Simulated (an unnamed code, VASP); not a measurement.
# ZrTeSe in two plane-wave programs

Wanted: the spread between two codes on one cell, functional and k mesh. The cell is taken from a series of runs on this material, whose earlier steps may have relaxed, scaled, displaced or heated it; both programs get it as it stands.

Calculated with the unnamed code; plane waves, with VASP 6.6.1 beside it; PBE.

## 1. The starting structure

The cell holds 3 atoms: 1 Zr, 1 Se and 1 Te. Cell: a = 4.045 Å, b = 4.045 Å, c = 30.000 Å, α = 90.0°, β = 90.0°, γ = 120.0°. Vacuum lies along c.

## 2. VASP: zone-centre phonons, PBE, pair 1

Second derivatives magnify differences that forces hide, and they need a tight electronic threshold.

Lines of VASP's logs that name or quote its potential files are left out.

The input, INCAR:

```
SYSTEM = ZrTeSe
PREC = Accurate
ENCUT = 500
EDIFF = 1E-08
NELM = 120
ISMEAR = 0
SIGMA = 0.01
LREAL = .FALSE.
ALGO = Normal
GGA = PE
NBANDS = 18
LASPH = .TRUE.
LORBIT = 11
LWAVE = .FALSE.
LCHARG = .FALSE.
ISIF = 2
IBRION = 8
GGA_COMPAT = .FALSE.
EFERMI = MIDGAP
NELMDL = -8
KPAR = 2
```

The input, POSCAR:

```
ZrTeSe
1.0
    4.0445419623      0.0000000000      0.0000000000
   -2.0222709812      3.5026760860      0.0000000000
    0.0000000000      0.0000000000     30.0000000000
Zr Se Te
1 1 1
Direct
    0.0000000000      0.0000000000      0.3369330758
    0.3333333333      0.6666666667      0.3834386275
    0.6666666667      0.3333333333      0.2762949634
```

The input, KPOINTS:

```
Automatic mesh
0
Gamma
12 12 1
0 0 0
```

Potentials, in the order of the species: Zr_sv, Se and Te (PBE family, release 64).

On the command line:

```sh
> mpirun -np 2 vasp_std
```

Numbers of over 12 decimals in the logs are rounded to 6 here.

The program printed:

```text
[banner, memory and clock lines left out]
running    2 mpi-ranks, on    1 nodes
 distrk:  each k-point on    1 cores,    2 groups
 distr:  one band on    1 cores,    1 groups

 POSCAR found type information on POSCAR ZrSeTe
 POSCAR found :  3 types and       3 ions
 LDA part: xc-table for (Slater+PW92), standard interpolation
 POSCAR, INCAR and KPOINTS ok, starting setup
 FFT: planning ... GRIDC
 FFT: planning ... GRID_SOFT
 FFT: planning ... GRID
 WAVECAR not read
 entering main loop
       N       E                     dE             d eps       ncg     rms          rms(c)
DAV:   1     0.157649762315E+03    0.15765E+03   -0.91230E+03   860   0.897E+02
DAV:   2     0.148273325948E+00   -0.15750E+03   -0.15460E+03   928   0.198E+02
DAV:   3    -0.192449221748E+02   -0.19393E+02   -0.19348E+02  1234   0.637E+01
DAV:   4    -0.200728642916E+02   -0.82794E+00   -0.82641E+00  1048   0.114E+01
DAV:   5    -0.201035426421E+02   -0.30678E-01   -0.30659E-01  1056   0.216E+00
DAV:   6    -0.201040647402E+02   -0.52210E-03   -0.52201E-03  1006   0.315E-01
DAV:   7    -0.201040778954E+02   -0.13155E-04   -0.13155E-04  1072   0.470E-02
DAV:   8    -0.201040784013E+02   -0.50596E-06   -0.50578E-06  1032   0.809E-03    0.112E+01
DAV:   9    -0.185077134927E+02    0.15964E+01   -0.64884E+00   758   0.126E+01    0.527E+00
DAV:  10    -0.184630631234E+02    0.44650E-01   -0.62490E-01   902   0.391E+00    0.218E+00
DAV:  11    -0.184567250253E+02    0.63381E-02   -0.80069E-02   936   0.156E+00    0.748E-01
DAV:  12    -0.184567257993E+02   -0.77407E-06   -0.86164E-03  1030   0.641E-01    0.250E-01
DAV:  13    -0.184562067532E+02    0.51905E-03   -0.11098E-03  1056   0.251E-01    0.924E-02
DAV:  14    -0.184559422950E+02    0.26446E-03   -0.28877E-04   976   0.866E-02    0.413E-02
[...]
DAV:  24    -0.184562591278E+02   -0.47037E-05   -0.14565E-07   780   0.938E-04    0.260E-04
DAV:  25    -0.184562605724E+02   -0.14447E-05   -0.22254E-08   828   0.418E-04    0.131E-04
DAV:  26    -0.184562613257E+02   -0.75324E-06   -0.94955E-09   688   0.227E-04    0.847E-05
DAV:  27    -0.184562615519E+02   -0.22620E-06    0.24199E-10   712   0.993E-05    0.172E-05
DAV:  28    -0.184562617151E+02   -0.16324E-06   -0.72252E-10   690   0.999E-05    0.140E-05
DAV:  29    -0.184562617374E+02   -0.22254E-07    0.11441E-09   638   0.329E-05    0.134E-05
DAV:  30    -0.184562617490E+02   -0.11598E-07    0.11696E-09   588   0.251E-05    0.571E-06
DAV:  31    -0.184562617518E+02   -0.28790E-08    0.12269E-09   490   0.977E-06
   1 F= -.18456262E+02 E0= -.18456262E+02  d E =-.942096E-96
 Linear response reoptimize wavefunctions to high precision
DAV:   1    -0.184562617530E+02   -0.11100E-08    0.12236E-09   618   0.553E-06
DAV:   2    -0.184562617529E+02    0.15461E-10    0.12168E-09   464   0.210E-06
DAV:   3    -0.184562617529E+02    0.12733E-10    0.12142E-09   418   0.117E-06
 Linear response DOF=           6
 Linear response progress:
  Degree of freedom:   1/  6
       N       E                     dE             d eps       ncg     rms          rms(c)
RMM:   1    -0.720249675659E+00   -0.72025E+00    0.33179E+00  2781   0.154E+01
RMM:   2    -0.670857585846E+00    0.49392E-01   -0.26728E-01  4362   0.312E+00    0.207E-01
RMM:   3    -0.673081353901E+00   -0.22238E-02   -0.38482E-02  4919   0.955E-01    0.872E-02
RMM:   4    -0.675482347998E+00   -0.24010E-02   -0.69214E-03  6480   0.328E-01    0.543E-02
RMM:   5    -0.676004185872E+00   -0.52184E-03   -0.97317E-04  6559   0.118E-01    0.210E-02
RMM:   6    -0.675962903759E+00    0.41282E-04   -0.13276E-04  6901   0.527E-02    0.251E-03
RMM:   7    -0.675931011402E+00    0.31892E-04   -0.38097E-05  7101   0.266E-02    0.189E-03
RMM:   8    -0.675922704931E+00    0.83065E-05   -0.14106E-05  7260   0.160E-02    0.629E-04
RMM:   9    -0.675933030596E+00   -0.10326E-04   -0.66846E-06  7315   0.102E-02    0.290E-04
RMM:  10    -0.675934745354E+00   -0.17148E-05   -0.42973E-06  7329   0.673E-03    0.205E-04
RMM:  11    -0.675935516022E+00   -0.77067E-06   -0.29805E-06  7365   0.493E-03    0.183E-04
RMM:  12    -0.675935713316E+00   -0.19729E-06   -0.26093E-06  7400   0.374E-03    0.217E-04
[...]
RMM:   5    -0.791900221588E+00   -0.38249E-03   -0.35681E-04  1668   0.774E-02    0.441E-02
RMM:   6    -0.791997223009E+00   -0.97001E-04   -0.77942E-05  1450   0.539E-02    0.110E-02
RMM:   7    -0.791985625326E+00    0.11598E-04   -0.29468E-05  1750   0.236E-02    0.509E-03
RMM:   8    -0.791982749180E+00    0.28761E-05   -0.54853E-06  1819   0.132E-02    0.241E-03
RMM:   9    -0.791981468676E+00    0.12805E-05   -0.80371E-06  1803   0.896E-03    0.115E-03
RMM:  10    -0.791986802379E+00   -0.53337E-05   -0.88753E-06  1761   0.550E-03    0.552E-04
RMM:  11    -0.791987716750E+00   -0.91437E-06   -0.54785E-06  1776   0.378E-03    0.215E-04
RMM:  12    -0.791986556765E+00    0.11600E-05   -0.63343E-06  1753   0.289E-03    0.214E-04
RMM:  13    -0.791986313657E+00    0.24311E-06   -0.28454E-06  1781   0.211E-03    0.999E-05
RMM:  14    -0.791986097005E+00    0.21665E-06   -0.34418E-06  1735   0.169E-03    0.457E-05
RMM:  15    -0.791986065160E+00    0.31845E-07   -0.28114E-06  1803   0.135E-03    0.280E-05
RMM:  16    -0.791985923652E+00    0.14151E-06   -0.25342E-06  1745   0.111E-03    0.204E-05
[...]
RMM:  10    -0.829751040478E-01    0.74379E-06   -0.95890E-07  6907   0.883E-04    0.482E-05
RMM:  11    -0.829751072665E-01   -0.32186E-08    0.11557E-06  7033   0.477E-04    0.299E-05
RMM:  12    -0.829751622425E-01   -0.54976E-07   -0.57455E-07  7022   0.267E-04    0.307E-05
RMM:  13    -0.829751469615E-01    0.15281E-07    0.43578E-07  6948   0.151E-04    0.180E-05
RMM:  14    -0.829751831097E-01   -0.36148E-07   -0.24683E-07  7083   0.884E-05    0.880E-06
RMM:  15    -0.829752186605E-01   -0.35551E-07    0.16107E-07  7028   0.543E-05    0.464E-06
RMM:  16    -0.829751982267E-01    0.20434E-07   -0.68366E-08  6711   0.335E-05    0.360E-06
RMM:  17    -0.829752009408E-01   -0.27141E-08    0.45802E-08  7002   0.207E-05    0.330E-06
 first order change of Fermi-energy  -0.73346E-01
 force on displaced ion       2 direction 1 :  -3.720   0.001   0.001
 Linear response progress:
  Degree of freedom:   4/  6
       N       E                     dE             d eps       ncg     rms          rms(c)
RMM:   1    -0.117209765566E+00   -0.11721E+00    0.11841E-02  1664   0.121E+00
RMM:   2    -0.110953786413E+00    0.62560E-02   -0.66655E-03  1327   0.366E-01    0.133E-01
RMM:   3    -0.110968864584E+00   -0.15078E-04   -0.74837E-04  1243   0.136E-01    0.957E-02
RMM:   4    -0.111053755013E+00   -0.84890E-04   -0.20384E-04  1444   0.588E-02    0.388E-02
RMM:   5    -0.111110739898E+00   -0.56985E-04   -0.68107E-05  1485   0.331E-02    0.968E-03
RMM:   6    -0.111091340982E+00    0.19399E-04   -0.20114E-05  1591   0.158E-02    0.431E-03
RMM:   7    -0.111077234821E+00    0.14106E-04   -0.33255E-06  1637   0.823E-03    0.141E-03
RMM:   8    -0.111074077834E+00    0.31570E-05    0.13389E-06  1686   0.413E-03    0.575E-04
RMM:   9    -0.111073436114E+00    0.64172E-06    0.78606E-06  1656   0.229E-03    0.267E-04
RMM:  10    -0.111073208595E+00    0.22752E-06    0.86390E-06  1669   0.123E-03    0.146E-04
RMM:  11    -0.111071711508E+00    0.14971E-05    0.23758E-06  1592   0.838E-04    0.149E-04
RMM:  12    -0.111071430678E+00    0.28083E-06    0.31684E-06  1649   0.486E-04    0.486E-05
RMM:  13    -0.111071057987E+00    0.37269E-06    0.67473E-07  1584   0.326E-04    0.231E-05
RMM:  14    -0.111071013317E+00    0.44670E-07    0.11186E-06  1655   0.176E-04    0.173E-05
RMM:  15    -0.111071030430E+00   -0.17114E-07    0.60497E-07  1632   0.107E-04    0.170E-05
RMM:  16    -0.111071015518E+00    0.14912E-07    0.44404E-07  1660   0.623E-05    0.744E-06
RMM:  17    -0.111071022015E+00   -0.64970E-08    0.18274E-07  1601   0.390E-05    0.273E-06
RMM:  18    -0.111071027457E+00   -0.54421E-08    0.18397E-07  1511   0.292E-05    0.213E-06
RMM:  19    -0.111071024254E+00    0.32038E-08    0.93996E-08  1600   0.179E-05    0.115E-06
 first order change of Fermi-energy  -0.11258E+01
 force on displaced ion       2 direction 3 :  -0.000   0.000  -6.114
 Linear response progress:
  Degree of freedom:   5/  6
       N       E                     dE             d eps       ncg     rms          rms(c)
RMM:   1    -0.477298056161E-01   -0.47730E-01   -0.69084E-03  6637   0.812E-01
RMM:   2    -0.444351184291E-01    0.32947E-02   -0.60797E-03  5427   0.291E-01    0.688E-02
RMM:   3    -0.445799029446E-01   -0.14478E-03   -0.59186E-04  5593   0.985E-02    0.464E-02
RMM:   4    -0.446780821188E-01   -0.98179E-04   -0.15430E-04  6028   0.411E-02    0.327E-02
RMM:   5    -0.448583300660E-01   -0.18025E-03   -0.47660E-05  5423   0.331E-02    0.468E-03
RMM:   6    -0.448558493046E-01    0.24808E-05   -0.14641E-05  6207   0.115E-02    0.336E-03
RMM:   7    -0.448571794551E-01   -0.13302E-05   -0.54053E-06  6496   0.564E-03    0.785E-04
RMM:   8    -0.448549383211E-01    0.22411E-05   -0.24075E-06  6701   0.253E-03    0.422E-04
RMM:   9    -0.448561360102E-01   -0.11977E-05   -0.23960E-06  6763   0.136E-03    0.209E-04
RMM:  10    -0.448562634572E-01   -0.12745E-06    0.89562E-07  6900   0.716E-04    0.114E-04
RMM:  11    -0.448565339750E-01   -0.27052E-06   -0.77030E-07  6797   0.413E-04    0.224E-05
RMM:  12    -0.448565468543E-01   -0.12879E-07    0.37967E-07  7007   0.228E-04    0.322E-05
RMM:  13    -0.448565809419E-01   -0.34088E-07   -0.27310E-07  7024   0.132E-04    0.225E-05
RMM:  14    -0.448566182050E-01   -0.37263E-07    0.96032E-08  6941   0.805E-05    0.119E-05
RMM:  15    -0.448566540195E-01   -0.35815E-07   -0.10615E-07  6766   0.502E-05    0.371E-06
RMM:  16    -0.448566500967E-01    0.39228E-08    0.37368E-08  6985   0.310E-05    0.393E-06
 first order change of Fermi-energy  -0.29004E+00
 force on displaced ion       3 direction 1 :  -2.337  -0.000  -0.001
 Linear response progress:
  Degree of freedom:   6/  6
       N       E                     dE             d eps       ncg     rms          rms(c)
RMM:   1    -0.789293712884E-01   -0.78929E-01    0.34508E-03  1715   0.822E-01
RMM:   2    -0.750309037652E-01    0.38985E-02   -0.62256E-03  1401   0.293E-01    0.120E-01
RMM:   3    -0.749881750001E-01    0.42729E-04   -0.48843E-04  1353   0.103E-01    0.798E-02
RMM:   4    -0.750178653950E-01   -0.29690E-04   -0.14771E-04  1496   0.459E-02    0.521E-02
RMM:   5    -0.750497272138E-01   -0.31862E-04   -0.47771E-05  1497   0.284E-02    0.219E-02
RMM:   6    -0.750612836098E-01   -0.11556E-04   -0.18921E-05  1472   0.186E-02    0.635E-03
RMM:   7    -0.750587585511E-01    0.25251E-05   -0.59685E-06  1611   0.936E-03    0.177E-03
RMM:   8    -0.750579548463E-01    0.80370E-06    0.76104E-07  1684   0.437E-03    0.140E-03
RMM:   9    -0.750582018292E-01   -0.24698E-06   -0.34940E-06  1644   0.230E-03    0.938E-04
RMM:  10    -0.750591073828E-01   -0.90555E-06    0.47784E-07  1553   0.178E-03    0.364E-04
RMM:  11    -0.750593283696E-01   -0.22099E-06   -0.19998E-06  1681   0.757E-04    0.124E-04
RMM:  12    -0.750595800045E-01   -0.25163E-06    0.17071E-07  1708   0.401E-04    0.754E-05
RMM:  13    -0.750602115528E-01   -0.63155E-06   -0.72974E-07  1567   0.303E-04    0.469E-05
RMM:  14    -0.750603800386E-01   -0.16849E-06   -0.56597E-07  1641   0.186E-04    0.731E-05
RMM:  15    -0.750606985228E-01   -0.31848E-06   -0.51586E-07  1506   0.170E-04    0.190E-05
RMM:  16    -0.750607246114E-01   -0.26089E-07   -0.27721E-07  1640   0.785E-05    0.127E-05
RMM:  17    -0.750607400969E-01   -0.15485E-07   -0.16491E-07  1688   0.416E-05    0.518E-06
RMM:  18    -0.750607399236E-01    0.17331E-09   -0.25133E-08  1559   0.301E-05    0.538E-06
 first order change of Fermi-energy  -0.81029E+00
 force on displaced ion       3 direction 3 :   0.000  -0.000  -7.136
 Linear response finished
```

From OUTCAR (step 2):

```text
ion  position               nearest neighbor table
   1  0.000  0.000  0.337-   2 2.72   2 2.72   2 2.72   3 2.96   3 2.96   3 2.96
   2  0.333  0.667  0.383-   1 2.72   1 2.72   1 2.72
   3  0.667  0.333  0.276-   1 2.96   1 2.96   1 2.96

  LATTYP: Found a hexagonal cell.
 ALAT       =     4.0445419623
 C/A-ratio  =     7.4174035724

 Subroutine GETGRP returns: Found  6 space group operations
 (whereof  6 operations were pure point group operations)

The static configuration has the point symmetry C_3v.

 Found     19 irreducible k-points:

   k-points           NKPTS =     19   k-points in BZ     NKDIM =     19   number of bands    NBANDS=     18

   dimension x,y,z NGX =    30 NGY =   30 NGZ =  224
   dimension x,y,z NGXF=    60 NGYF=   60 NGZF=  448

   ENCUT  =  500.0 eV  36.75 Ry    6.06 a.u.   7.37  7.37 54.70*2*pi/ulx,y,z

   NELECT =      24.0000    total number of electrons

 k-points in reciprocal lattice and weights: Automatic mesh
   0.00000000  0.00000000  0.00000000       0.007
   0.08333333 -0.00000000  0.00000000       0.042
   0.16666667 -0.00000000  0.00000000       0.042
   0.25000000 -0.00000000  0.00000000       0.042
   0.33333333 -0.00000000  0.00000000       0.042
   0.41666667 -0.00000000  0.00000000       0.042
   0.50000000 -0.00000000  0.00000000       0.021
   0.08333333  0.08333333  0.00000000       0.042
   0.16666667  0.08333333  0.00000000       0.083
[...]
0.33333333  0.25000000  0.00000000       0.083
   0.33333333  0.33333333  0.00000000       0.014

 average (electrostatic) potential at core
       1 -87.9571       2 -61.0490       3 -96.6851

  Total       -1.8368483     -1.8368483      0.0220997      0.0000000     -0.0000000      0.0000000
  in kB       -6.9245779     -6.9245779      0.0833117      0.0000000     -0.0000000      0.0000000
  external PRESSURE =      -4.5886147 kB  Pullay stress =       0.0000000 kB

  energy-cutoff  :      500.00
  volume of cell :      425.00
      direct lattice vectors                 reciprocal lattice vectors
     4.044541962  0.000000000  0.000000000     0.247246786  0.142747998  0.000000000
    -2.022270981  3.502676086  0.000000000     0.000000000  0.285495997  0.000000000
     0.000000000  0.000000000 30.000000000     0.000000000  0.000000000  0.033333333

 POSITION                                       TOTAL-FORCE (eV/Angst)
 -----------------------------------------------------------------------------------
      0.00000      0.00000     10.10799        -0.000000      0.000000      0.004250
     -0.00000      2.33512     11.50316         0.000000      0.000000      0.007451
      2.02227      1.16756      8.28885        -0.000000      0.000000     -0.011701
 -----------------------------------------------------------------------------------
    total drift:                                0.000000      0.000000     -0.000031

 Eigenvectors and eigenvalues of the dynamical matrix
 ----------------------------------------------------

   1 f  =    6.453126 THz    40.546186 2PiTHz  215.253111 cm-1    26.687972 meV
             X         Y         Z           dx          dy          dz
      0.000000  0.000000 10.107992    -0.000000   -0.000000   -0.823537
     -0.000000  2.335117 11.503159    -0.000000   -0.000000    0.455572
      2.022271  1.167559  8.288849     0.000000    0.000000    0.337996

   2 f  =    4.415071 THz    27.740711 2PiTHz  147.270928 cm-1    18.259260 meV
             X         Y         Z           dx          dy          dz
      0.000000  0.000000 10.107992     0.000000    0.000000    0.124263
     -0.000000  2.335117 11.503159    -0.000000   -0.000000    0.726247
      2.022271  1.167559  8.288849     0.000000    0.000000   -0.676110

   3 f  =    3.999501 THz    25.129605 2PiTHz  133.408986 cm-1    16.540599 meV
             X         Y         Z           dx          dy          dz
      0.000000  0.000000 10.107992    -0.384311    0.241978   -0.000000
     -0.000000  2.335117 11.503159     0.713629   -0.449330   -0.000000
      2.022271  1.167559  8.288849    -0.243191    0.153123   -0.000000

   4 f  =    3.999501 THz    25.129605 2PiTHz  133.408986 cm-1    16.540599 meV
             X         Y         Z           dx          dy          dz
      0.000000  0.000000 10.107992     0.241978    0.384311   -0.000000
     -0.000000  2.335117 11.503159    -0.449330   -0.713629   -0.000000
      2.022271  1.167559  8.288849     0.153123    0.243191    0.000000

   5 f  =    2.571051 THz    16.154392 2PiTHz   85.761041 cm-1    10.633009 meV
             X         Y         Z           dx          dy          dz
      0.000000  0.000000 10.107992    -0.599133    0.377230    0.000000
     -0.000000  2.335117 11.503159    -0.123381    0.077684    0.000000
      2.022271  1.167559  8.288849     0.584746   -0.368172    0.000000

   6 f  =    2.571051 THz    16.154392 2PiTHz   85.761041 cm-1    10.633009 meV
             X         Y         Z           dx          dy          dz
      0.000000  0.000000 10.107992     0.377230    0.599133    0.000000
     -0.000000  2.335117 11.503159     0.077684    0.123381    0.000000
      2.022271  1.167559  8.288849    -0.368172   -0.584746    0.000000

   7 f/i=    0.000761 THz     0.004782 2PiTHz    0.025388 cm-1     0.003148 meV
             X         Y         Z           dx          dy          dz
      0.000000  0.000000 10.107992    -0.000000    0.000000   -0.553485
     -0.000000  2.335117 11.503159    -0.000000    0.000000   -0.514801
      2.022271  1.167559  8.288849    -0.000000    0.000000   -0.654702

   8 f/i=    0.043021 THz     0.270309 2PiTHz    1.435028 cm-1     0.177921 meV
             X         Y         Z           dx          dy          dz
      0.000000  0.000000 10.107992    -0.322800   -0.433923   -0.000000
     -0.000000  2.335117 11.503159    -0.308748   -0.415035   -0.000000
      2.022271  1.167559  8.288849    -0.395887   -0.532171   -0.000000

   9 f/i=    0.043021 THz     0.270309 2PiTHz    1.435028 cm-1     0.177921 meV
             X         Y         Z           dx          dy          dz
      0.000000  0.000000 10.107992    -0.433923    0.322800    0.000000
     -0.000000  2.335117 11.503159    -0.415035    0.308748    0.000000
      2.022271  1.167559  8.288849    -0.532171    0.395887    0.000000

 ELASTIC MODULI CONTR FROM IONIC RELAXATION (kBar)
 Direction    XX          YY          ZZ          XY          YZ          ZX
 --------------------------------------------------------------------------------
 XX         -68.1524    -45.8682    -92.1516      0.0000     30.9580     -0.0000
 YY         -45.8682    -68.1524    -92.1516      0.0000    -30.9580      0.0000
 ZZ         -92.1516    -92.1516   -158.2011      0.0000     -0.0000      0.0000
 XY           0.0000      0.0000      0.0000    -11.1421      0.0000     27.7037
 YZ          30.9580    -30.9580     -0.0000      0.0000   -101.7159      0.0000
 ZX          -0.0000      0.0000      0.0000     27.7037      0.0000    -76.4383
 --------------------------------------------------------------------------------
```

Energies printed during the response cycles are not total energies of the cell.

[end of part 1 of 2]

[Lines on the potential files, build, host, timing and source positions are cut from VASP's logs without a mark.]

[Logs are printed without paths, hosts, clocks, repeated set-up lines and the standing remarks that a program may print on its own settings, such as how far it seeks lower states.]

[Hosts, paths, dates, database ids (printed as entryN), source tags and the programs' standing remarks are cut or masked in the printed files.]

[VASP runs that did not converge can be left out without a line of their own.]
